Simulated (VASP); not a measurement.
Computed with optB88-vdW, VASP's PBE PAW potentials (set 64) (plane waves; VASP).

The input files of a VASP run:

**KPOINTS**
```
k-points along high-symmetry lines
10
Line-mode
Reciprocal
  0.000000   0.000000   0.000000 ! GAMMA
 -0.000000   0.500000   0.000000 ! M

 -0.000000   0.500000   0.000000 ! M
 -0.333333   0.666667   0.000000 ! K

 -0.333333   0.666667   0.000000 ! K
  0.000000   0.000000   0.000000 ! GAMMA

  0.000000   0.000000   0.000000 ! GAMMA
  0.000000   0.000000   0.500000 ! A

  0.000000   0.000000   0.500000 ! A
 -0.000000   0.500000   0.500000 ! L

 -0.000000   0.500000   0.500000 ! L
 -0.333333   0.666667   0.500000 ! H

 -0.333333   0.666667   0.500000 ! H
  0.000000   0.000000   0.500000 ! A

 -0.000000   0.500000   0.500000 ! L
 -0.000000   0.500000   0.000000 ! M

 -0.333333   0.666667   0.500000 ! H
 -0.333333   0.666667   0.000000 ! K
```

**POSCAR**
```
NiSb
1
    1.9894249065    -3.4457851851     0.0000000000
    1.9894249065     3.4457851851     0.0000000000
    0.0000000000     0.0000000000     5.1918534305
Ni Sb
2 2
Direct
  0.0000000000   0.0000000000   0.5000000000
  0.0000000000   0.0000000000   0.0000000000
  0.3333330000   0.6666670000   0.2500000000
  0.6666670000   0.3333330000   0.7500000000
```

### INCAR
```
# general
SYSTEM  =NiSb
PREC    =Accurate
ENCUT   =520
LREAL   =.FALSE.
LASPH   =.TRUE.
ICHARG  =11

# electronic loop
EDIFF   =1E-7
NELM    =100
ALGO    =Normal
LMAXMIX =4

# smearing
ISMEAR  =0
SIGMA   =0.05

# functional
GGA     =BO
LUSE_VDW=.TRUE.
AGGAC   =0.0
PARAM1  =0.1833333333
PARAM2  =0.22

# output
LWAVE   =.FALSE.
LCHARG  =.FALSE.
LORBIT  =11
```

POTCAR, in this order: Ni Sb (PBE.64 set). Program: vasp_std. Read from the step before: CHGCAR.

The resulting files:

OUTCAR:
```
 ion  position               nearest neighbor table
   1  0.000  0.000  0.500-   2 2.60   2 2.60   4 2.64   3 2.64   4 2.64   3 2.64   4 2.64   3 2.64
  LATTYP: Found a hexagonal cell.
 ALAT       =     3.9788499595
 C/A-ratio  =     1.3048628331
 Subroutine PRICEL returns:
 Original cell was already a primitive cell.
 Subroutine GETGRP returns: Found 24 space group operations
The static configuration has the point symmetry D_3d.
 The point group associated with its full space group is D_6h.
The dynamic configuration has the point symmetry D_3d.
 Subroutine INISYM returns: Found 24 space group operations
   k-points           NKPTS =     90   k-points in BZ     NKDIM =     90   number of bands    NBANDS=     19
   number of dos      NEDOS =    301   number of ions     NIONS =      4
   total plane-waves  NPLWV =  36000
   dimension x,y,z NGX =    30 NGY =   30 NGZ =   40
   dimension x,y,z NGXF=    60 NGYF=   60 NGZF=   80
   ions per type =               2   2
   PREC   = accura    normal or accurate (medium, high low for compatibility)
   ISTART =      0    job   : 0-new  1-cont  2-samecut
   ICHARG =     11    charge: 1-file 2-atom 10-const
   ISPIN  =      1    spin polarized calculation?
   LNONCOLLINEAR =      F non collinear calculations
   LSORBIT =      F    spin-orbit coupling
   INIWAV =      1    electr: 0-lowe 1-rand  2-diag
   ENCUT  =  520.0 eV  38.22 Ry    6.18 a.u.   7.40  7.40  9.65*2*pi/ulx,y,z
   NELM   =    100;   NELMIN=  2; NELMDL= -5     # of ELM steps
   EDIFF  = 0.1E-06   stopping-criterion for ELM
   LREAL  =      F    real-space projection
   NLSPLINE    = F    spline interpolate recip. space projectors
   LMAXMIX     =    4 max onsite mixed and CHGCAR
   VOSKOWN=      0    Vosko Wilk Nusair interpolation
   EDIFFG = 0.1E-05   stopping-criterion for IOM
   NSW    =      0    number of steps for IOM
   NBLOCK =      1;   KBLOCK =      1    inner block; outer block
   IBRION =     -1    ionic relax: 0-MD 1-quasi-New 2-CG
   NFREE  =      0    steps in history (QN), initial steepest desc. (CG)
   ISIF   =      2    stress and relaxation
   ISYM   =      2    0-nonsym 1-usesym 2-fastsym
   TEIN   =    0.0    initial temperature
...
```

OSZICAR:
```
       N       E                     dE             d eps       ncg     rms          rms(c)
DAV:   1     0.172929725418E+03    0.17293E+03   -0.12730E+04  3420   0.162E+03
DAV:   2    -0.176609107059E+01   -0.17470E+03   -0.17007E+03  3459   0.321E+02
DAV:   3    -0.100478329133E+02   -0.82817E+01   -0.79757E+01  3985   0.841E+01
DAV:   4    -0.102640592415E+02   -0.21623E+00   -0.21348E+00  3765   0.123E+01
DAV:   5    -0.102710460941E+02   -0.69869E-02   -0.69834E-02  4342   0.234E+00
DAV:   6    -0.102713178480E+02   -0.27175E-03   -0.27174E-03  4483   0.374E-01
DAV:   7    -0.102713213766E+02   -0.35286E-05   -0.35277E-05  4473   0.392E-02
DAV:   8    -0.102713214336E+02   -0.57034E-07   -0.57227E-07  3181   0.405E-03
   1 F= -.10271321E+02 E0= -.10269802E+02  d E =-.303907E-02
```

OUTCAR:
```
 val. band max:        9.4895928771   @ k =   0.0000   0.5000   0.2222

 cond. band min:       9.5402999832   @ k =   0.0000   0.3333   0.0000



 k-point     1 :       0.0000    0.0000    0.0000
  band No.  band energies     occupation
      1      -3.2890      2.00000
      2       0.9430      2.00000
      3       3.4111      2.00000
      4       5.6403      2.00000
      5       5.6403      2.00000
      6       6.3867      2.00000
      7       6.9444      2.00000
      8       6.9444      2.00000
      9       7.3668      2.00000
     10       7.3668      2.00000
     11       8.0870      2.00000
     12       8.0870      2.00000
     13       9.3197      2.00000
     14       9.9635      0.00000
     15       9.9635      0.00000
     16      11.7520      0.00000
     17      11.7520      0.00000
     18      12.6163      0.00000
     19      13.1473      0.00000

 k-point     2 :       0.0000    0.0556    0.0000
  band No.  band energies     occupation
      1      -3.2519      2.00000
      2       0.9410      2.00000
      3       3.4534      2.00000
      4       5.6352      2.00000
      5       5.6484      2.00000
      6       6.3740      2.00000
      7       6.9164      2.00000
      8       6.9290      2.00000
      9       7.3443      2.00000
     10       7.3736      2.00000
     11       8.0846      2.00000
     12       8.0872      2.00000
     13       9.3088      2.00000
     14       9.6292      0.00235
     15       9.8159      0.00000
     16      11.5052      0.00000
     17      11.8845      0.00000
     18      13.0685      0.00000
     19      13.0982      0.00000

 k-point     3 :       0.0000    0.1111    0.0000
  band No.  band energies     occupation
      1      -3.1409      2.00000
      2       0.9325      2.00000
      3       3.5797      2.00000
      4       5.6135      2.00000
      5       5.6723      2.00000
      6       6.3257      2.00000
      7       6.8335      2.00000
      8       6.8856      2.00000
...
```

NiSb is a metal here: 13 bands are filled at Γ, but more at other k-points. The printed "val. band max" and "cond. band min" are only the sampled levels nearest the Fermi level on either side, so their difference is no band gap.

The density is held fixed in this step, so its total energy and stress have no physical meaning. Unless said otherwise, spin-orbit coupling is left out, though it shifts the bands of the heavy elements here.

The compound is NiSb in the NiAs type structure. It was relaxed first. The run is not spin-polarised, so no magnetic state was tried.
